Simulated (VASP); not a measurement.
# CdH2 (fluorite type (invented)) (Fm-3m) in VASP: a series of runs

CdH2 (fluorite type (invented)) is run at these levels: PBE; tasks: single point, relaxation of cell and atoms.

Everything below comes from runs of VASP 6.6.1. Logs are shortened: lines on timing, memory, paths and dates and some standing lists are left out, and cuts for length are marked.

## 1. The cell of the first run

It takes space group Fm-3m (No. 225, cubic). The conventional cell has a = 5.105 Å, b = 5.105 Å, c = 5.105 Å, α = 90.00°, β = 90.00°, γ = 90.00°. Cd (site symmetry m-3m) has 8 H at 2.21 Å within 2.9 Å. Within 2.9 Å of H (site symmetry -43m) lie 4 Cd at 2.21 Å and 6 H at 2.55 Å.

## 2. Single point, PBE

INCAR reads:

```
SYSTEM = CdH2
PREC = Accurate
ENCUT = 520
EDIFF = 1E-6
ISMEAR = 0
SIGMA = 0.1
LREAL = .FALSE.
LASPH = .TRUE.
NELM = 80
ALGO = Normal
ISIF = 2
LWAVE = .FALSE.
LCHARG = .FALSE.
GGA = PE
NBANDS = 14
```

KPOINTS reads:

```
regular mesh
0
G
  14 14 14
  0 0 0
```

POSCAR reads:

```
CdH2
1.0
    0.0000000000      2.5523222307      2.5523222307
    2.5523222307      0.0000000000      2.5523222307
    2.5523222307      2.5523222307      0.0000000000
Cd H
1 2
Direct
    0.0000000000      0.0000000000      0.0000000000
    0.2500000000      0.2500000000      0.2500000000
    0.7500000000      0.7500000000      0.7500000000
```

Potentials or basis: VASP PAW PBE potentials, release 64 (Cd, H).

On the command line:

```sh
$ cat potpaw_PBE.64/Cd/POTCAR potpaw_PBE.64/H/POTCAR > POTCAR
$ mpirun -np 1 vasp_std > vasp.out
```

OUTCAR:

```text
SYSTEM = CdH2
   PREC = Accurate
   ENCUT = 520
   EDIFF = 1E-6
   ISMEAR = 0
   LREAL = .FALSE.
   LASPH = .TRUE.
   NELM = 80
   ISIF = 2
   GGA = PE

 ion  position               nearest neighbor table
   1  0.000  0.000  0.000-   3 2.21   3 2.21   3 2.21   2 2.21   3 2.21   2 2.21   2 2.21   2 2.21

   2  0.250  0.250  0.250-   1 2.21   1 2.21   1 2.21   1 2.21
   3  0.750  0.750  0.750-   1 2.21   1 2.21   1 2.21   1 2.21

  LATTYP: Found a face centered cubic cell.
 ALAT       =     5.1046444614

  Lattice vectors:

 A1 = (   0.0000000000,   2.5523222307,   2.5523222307)
 A2 = (   2.5523222307,   0.0000000000,   2.5523222307)
 A3 = (   2.5523222307,   2.5523222307,   0.0000000000)

Analysis of symmetry for initial positions (statically):
=====================================================================
 Subroutine PRICEL returns:
 Original cell was already a primitive cell.

 Routine SETGRP: Setting up the symmetry group for a
 face centered cubic supercell.

 Subroutine GETGRP returns: Found 48 space group operations
 (whereof 48 operations were pure point group operations)
 out of a pool of 48 trial point group operations.

The static configuration has the point symmetry O_h .

Analysis of symmetry for dynamics (positions and initial velocities):
=====================================================================
 Subroutine PRICEL returns:
 Original cell was already a primitive cell.

 Routine SETGRP: Setting up the symmetry group for a
 face centered cubic supercell.

 Subroutine GETGRP returns: Found 48 space group operations
 (whereof 48 operations were pure point group operations)
 out of a pool of 48 trial point group operations.

The dynamic configuration has the point symmetry O_h .

 Subroutine INISYM returns: Found 48 space group operations
 (whereof 48 operations are pure point group operations),
 and found     1 'primitive' translations

----------------------------------------------------------------------------------------

                                     Primitive cell

  volume of cell :      33.2534

  direct lattice vectors                    reciprocal lattice vectors
     0.000000000  2.552322231  2.552322231    -0.195900029  0.195900029  0.195900029
     2.552322231  0.000000000  2.552322231     0.195900029 -0.195900029  0.195900029
     2.552322231  2.552322231  0.000000000     0.195900029  0.195900029 -0.195900029

  length of vectors
     3.609528714  3.609528714  3.609528714     0.339308804  0.339308804  0.339308804

  position of ions in fractional coordinates (direct lattice)
     0.000000000  0.000000000  0.000000000
     0.250000000  0.250000000  0.250000000
     0.750000000  0.750000000  0.750000000

  ion indices of the primitive-cell ions
   primitive index   ion index
                 1           1
                 2           2
                 3           3

----------------------------------------------------------------------------------------

 KPOINTS: regular mesh

Automatic generation of k-mesh.
 Grid dimensions read from file:
 generate k-points for:   14   14   14

 Generating k-lattice:

  Cartesian coordinates                     Fractional coordinates (reciprocal lattice)
    -0.013992859  0.013992859  0.013992859     0.071428571  0.000000000  0.000000000
     0.013992859 -0.013992859  0.013992859     0.000000000  0.071428571  0.000000000
     0.013992859  0.013992859 -0.013992859     0.000000000  0.000000000  0.071428571

  Length of vectors
     0.024236343  0.024236343  0.024236343

  Shift w.r.t. Gamma in fractional coordinates (k-lattice)
     0.000000000  0.000000000  0.000000000

 Subroutine IBZKPT returns following result:
 ===========================================

 Found    104 irreducible k-points:

 Following reciprocal coordinates:
            Coordinates               Weight
  0.000000  0.000000  0.000000      1.000000
  0.071429  0.000000  0.000000      8.000000
  0.142857  0.000000  0.000000      8.000000
  0.214286  0.000000  0.000000      8.000000
  0.285714  0.000000  0.000000      8.000000
  0.357143  0.000000  0.000000      8.000000
[... 16 lines left out ...]
  0.214286  0.142857  0.000000     24.000000
  0.285714  0.142857  0.000000     24.000000
 [... further k-points ...]
   k-points           NKPTS =    104   k-points in BZ     NKDIM =    104   number of bands    NBANDS=     14
   number of dos      NEDOS =    301   number of ions     NIONS =      3
   total plane-waves  NPLWV =  21952
   dimension x,y,z NGX =    28 NGY =   28 NGZ =   28
   dimension x,y,z NGXF=    56 NGYF=   56 NGZF=   56
   ions per type =               1   2
   NGX,Y,Z   is equivalent  to a cutoff of  12.90, 12.90, 12.90 a.u.
   NGXF,Y,Z  is equivalent  to a cutoff of  25.79, 25.79, 25.79 a.u.
 SYSTEM =  CdH2
   PREC   = accura    normal or accurate (medium, high low for compatibility)
   ISTART =      0    job   : 0-new  1-cont  2-samecut
   ICHARG =      2    charge: 1-file 2-atom 10-const
   ISPIN  =      1    spin polarized calculation?
   LNONCOLLINEAR =      F non collinear calculations
   LSORBIT =      F    spin-orbit coupling
   LASPH  =      T    aspherical Exc in radial PAW
   ENCUT  =  520.0 eV  38.22 Ry    6.18 a.u.   6.71  6.71  6.71*2*pi/ulx,y,z
   NELM   =     80;   NELMIN=  2; NELMDL= -5     # of ELM steps
   EDIFF  = 0.1E-05   stopping-criterion for ELM
   LREAL  =      F    real-space projection
   EDIFFG = 0.1E-04   stopping-criterion for IOM
   NSW    =      0    number of steps for IOM
   IBRION =     -1    ionic relax: 0-MD 1-quasi-New 2-CG
   NFREE  =      0    steps in history (QN), initial steepest desc. (CG)
   ISIF   =      2    stress and relaxation
   ISYM   =      2    0-nonsym 1-usesym 2-fastsym
   POTIM  = 0.5000    time-step for ionic-motion
   TEBEG  =    0.0;   TEEND  =   0.0 temperature during run
   PSTRESS=    0.0 pullay stress
   NELECT =      14.0000    total number of electrons
   NUPDOWN=      -1.0000    fix difference up-down
   EMIN   =  10.00;   EMAX   =-10.00  energy-range for DOS
   EFERMI =   0.00;   METHOD = LEGACY
   ISMEAR =     0;   SIGMA  =   0.10  broadening in eV -4-tet -1-fermi 0-gaus
   EFERMI_NEDOS =   21; number of points for ismear=-14 and -15
   IALGO  =     38    algorithm
   IMIX   =      4    mixing-type and parameters
     AMIX     =   0.40;   BMIX     =  1.00
     AMIX_MAG =   1.60;   BMIX_MAG =  1.00
  volume/ion in A,a.u.               =      11.08        74.80
  Fermi-wavevector in a.u.,A,eV,Ry     =   1.226983  2.318662 20.483410  1.505488
  Thomas-Fermi vector in A             =   2.361964
   LORBIT       =      0    0 simple, 1 ext, 2 COOP (PROOUT), +10 PAW based schemes
   GGA     = PE    functional components
   LHFCALC =     F    Hartree Fock is set to
   AEXX    =    0.0000 exact exchange contribution
   IVDW    =     0    specifies the selected vdW correction
   LEPSILON=     F    determine dielectric tensor
   LRPA    =     F    only Hartree local field effects (RPA)
 non-spin polarized calculation
 Gauss-broadening in eV      SIGMA  =   0.10
  energy-cutoff  :      520.00
  volume of cell :       33.25
 maximum number of plane-waves:       934
   NGX = 13   NGY = 13   NGZ = 13

 number of electron      14.0000005 magnetization

 Free energy of the ion-electron system (eV)
  ---------------------------------------------------
  ext. energy  EPLUGINS =         0.00000000
  ---------------------------------------------------
  free energy    TOTEN  =        -5.81734252 eV

  energy without entropy =       -5.81289232  energy(sigma->0) =       -5.81511742

 E-fermi :   1.2917     XC(G=0):  -9.9210

 val. band max:        1.2877743656   @ k =   0.4286   0.4286   0.0000
 cond. band min:       1.3030233125   @ k =  -0.2857   0.4286   0.1429
 fundamental gap:      0.0152489469
 Fermi energy:         1.2917287520

 k-point     1 :       0.0000    0.0000    0.0000
  band No.  band energies     occupation
      1      -8.0170      2.00000
      2      -7.2885      2.00000
      3      -7.2885      2.00000
      4      -7.2885      2.00000
      5      -7.0397      2.00000
      6      -7.0397      2.00000
      7       1.6976      0.00000
      8      11.6950      0.00000
      9      11.7563      0.00000
     10      11.7563      0.00000
     11      11.7563      0.00000
     12      13.4246      0.00000
     13      13.4246      0.00000
     14      13.4246      0.00000

 k-point     2 :       0.0714    0.0000    0.0000
  band No.  band energies     occupation
      1      -7.9316      2.00000
      2      -7.3067      2.00000
      3      -7.2785      2.00000
      4      -7.2785      2.00000
      5      -7.0413      2.00000
      6      -7.0413      2.00000
      7       1.6780      0.00000
      8      10.3731      0.00000
      9      11.4105      0.00000
     10      11.4218      0.00000
     11      11.4218      0.00000
     12      13.8774      0.00000
     13      13.8774      0.00000
     14      14.5119      0.00000

 k-point     3 :       0.1429    0.0000    0.0000
  band No.  band energies     occupation
      1      -7.7276      2.00000
      2      -7.3019      2.00000
      3      -7.2540      2.00000
      4      -7.2540      2.00000
      5      -7.0418      2.00000
      6      -7.0418      2.00000
      7       1.5627      0.00013
      8       8.6544      0.00000
      9      10.6324      0.00000
     10      10.8462      0.00000
     11      10.8462      0.00000
     12      14.7071      0.00000
     13      14.7071      0.00000
     14      15.4981      0.00000
[... 324 lines left out ...]
 k-point    23 :       0.2143    0.1429    0.0000
  band No.  band energies     occupation
      1      -7.5073      2.00000
      2      -7.3704      2.00000
      3      -7.1839      2.00000
      4      -7.1678      2.00000
      5      -6.9950      2.00000
      6      -6.9737      2.00000
      7       1.5155      0.00155
      8       7.5659      0.00000
      9       8.6450      0.00000
     10       8.7213      0.00000
     11      11.0727      0.00000
     12      14.8126      0.00000
     13      14.9868      0.00000
     14      17.2660      0.00000

 k-point    24 :       0.2857    0.1429    0.0000
  band No.  band energies     occupation
      1      -7.6105      2.00000
      2      -7.2915      2.00000
      3      -7.1689      2.00000
      4      -7.1642      2.00000
      5      -6.9656      2.00000
      6      -6.4973      2.00000
      7       1.1051      1.99170
      8       6.3068      0.00000
      9       7.9934      0.00000
     10       8.2057      0.00000
     11      11.4431      0.00000
     12      14.2090      0.00000
     13      15.0752      0.00000
     14      16.4876      0.00000

 [... further k-points ...]
[... 5 lines left out ...]
  --------------------------------------------------------------------------------------
  -------------------------------------------------------------------------------------
  Total        0.0591615      0.0591615      0.0591615      0.0000000     -0.0000000      0.0000000
  in kB        2.8504469      2.8504469      2.8504469      0.0000000     -0.0000000      0.0000000
  external PRESSURE =       2.8504469 kB  Pullay stress =       0.0000000 kB

 VOLUME and BASIS-vectors are now :
 -----------------------------------------------------------------------------
  energy-cutoff  :      520.00
  volume of cell :       33.25
      direct lattice vectors                 reciprocal lattice vectors
     0.000000000  2.552322231  2.552322231    -0.195900029  0.195900029  0.195900029
     2.552322231  0.000000000  2.552322231     0.195900029 -0.195900029  0.195900029
     2.552322231  2.552322231  0.000000000     0.195900029  0.195900029 -0.195900029

 POSITION                                       TOTAL-FORCE (eV/Angst)
 -----------------------------------------------------------------------------------
      0.00000      0.00000      0.00000        -0.000000      0.000000     -0.000000
      1.27616      1.27616      1.27616        -0.000000     -0.000000     -0.000000
      3.82848      3.82848      3.82848         0.000000      0.000000      0.000000
 -----------------------------------------------------------------------------------
    total drift:                               -0.000000     -0.000000      0.000000

  FREE ENERGIE OF THE ION-ELECTRON SYSTEM (eV)
  ---------------------------------------------------
  free  energy   TOTEN  =        -5.8173425167 eV

  energy  without entropy=       -5.8128923225  energy(sigma->0) =       -5.81511742
```

Run time: 62 s. Hardware: 1 thread of Intel Xeon 8259CL, shared host; peak memory 0.19 GiB.

Results:

* Free energy: -5.8173 eV
* Pressure: 0.3 GPa
* Band gap on the k mesh: zero (bands 7 and 8 overlap by 0.91 eV)

Levels at points of the mesh, in eV from the Fermi level:
```tsv
k point	band 5	band 6	band 7	band 8	band 9	band 10
(0.00, 0.00, 0.00)	-8.33	-8.33	0.41	10.40	10.46	10.46
(0.50, 0.00, 0.00)	-8.19	-4.90	-4.25	5.38	6.12	7.96
(0.50, 0.50, 0.00)	-8.16	-5.07	-0.69	0.13	4.21	4.21
```

## 3. Relaxation of cell and atoms, PBE

This run uses another cell than the first one, of 11.01 Å³/atom.

INCAR reads:

```
PREC = Accurate
ENCUT = 600
EDIFF = 1E-6
ISMEAR = 0
SIGMA = 0.1
LREAL = False
LASPH = True
NELM = 80
ALGO = Normal
ISIF = 3
LWAVE = False
LCHARG = False
GGA = PE
IBRION = 2
NSW = 100
EDIFFG = -0.005
```

KPOINTS reads:

```
Automatic mesh
0
Gamma
  14 14 14
```

POSCAR reads:

```
CdH2
1.0
    0.0000000000      2.5469362250      2.5469362250
    2.5469362250      0.0000000000      2.5469362250
    2.5469362250      2.5469362250      0.0000000000
Cd H
1 2
Direct
    0.0000000000      0.0000000000      0.0000000000
    0.2500000000      0.2500000000      0.2500000000
    0.7500000000      0.7500000000      0.7500000000
```

Potentials or basis: VASP PAW PBE potentials, release 64 (Cd, H).

On the command line:

```sh
$ cat potpaw_PBE.64/Cd/POTCAR potpaw_PBE.64/H/POTCAR > POTCAR
$ mpirun -np 1 vasp_std > vasp.out
```

Run time: 2.9 min. Hardware: 1 thread of Intel Xeon 8259CL, shared host; peak memory 0.21 GiB.

The run converged. Its results:

* Free energy: -5.8174 eV
* Relaxed volume: 11.14 Å³/atom
* Relaxed cell: a = 3.615 Å, b = 3.615 Å, c = 3.615 Å, α = 60.00°, β = 60.00°, γ = 60.00°
* Space group after relaxing (to 0.1 Å): Fm-3m (No. 225)
* Energy gained by relaxing: 0.2 meV/atom
* Ionic steps: 4
* Pressure after relaxing: 0.0 GPa
* Band gap on the k mesh: zero (bands 7 and 8 overlap by 0.91 eV)

Step by step:
```tsv
step	energy change (eV)	largest force (eV/Å)	pressure (GPa)	volume (Å³)
1	0.0000	0.0000	0.65	33.04
2	-0.0006	0.0000	0.27	33.26
3	-0.0007	0.0000	-0.15	33.50
4	-0.0007	0.0000	0.02	33.41
```

Final structure:
```
Cd H
1.0
     0.00000    2.55632    2.55632
     2.55632    0.00000    2.55632
     2.55632    2.55632    0.00000
Cd H
1 2
Direct
  0.00000 0.00000 0.00000
  0.25000 0.25000 0.25000
  0.75000 0.75000 0.75000
```

Levels at points of the mesh, in eV from the Fermi level:
| k point | band 5 | band 6 | band 7 | band 8 | band 9 | band 10 |
| --- | --- | --- | --- | --- | --- | --- |
| (0.00, 0.00, 0.00) | -8.32 | -8.32 | 0.41 | 10.37 | 10.44 | 10.44 |
| (0.50, 0.00, 0.00) | -8.18 | -4.87 | -4.24 | 5.36 | 6.12 | 7.95 |
| (0.50, 0.50, 0.00) | -8.15 | -5.04 | -0.68 | 0.13 | 4.21 | 4.21 |
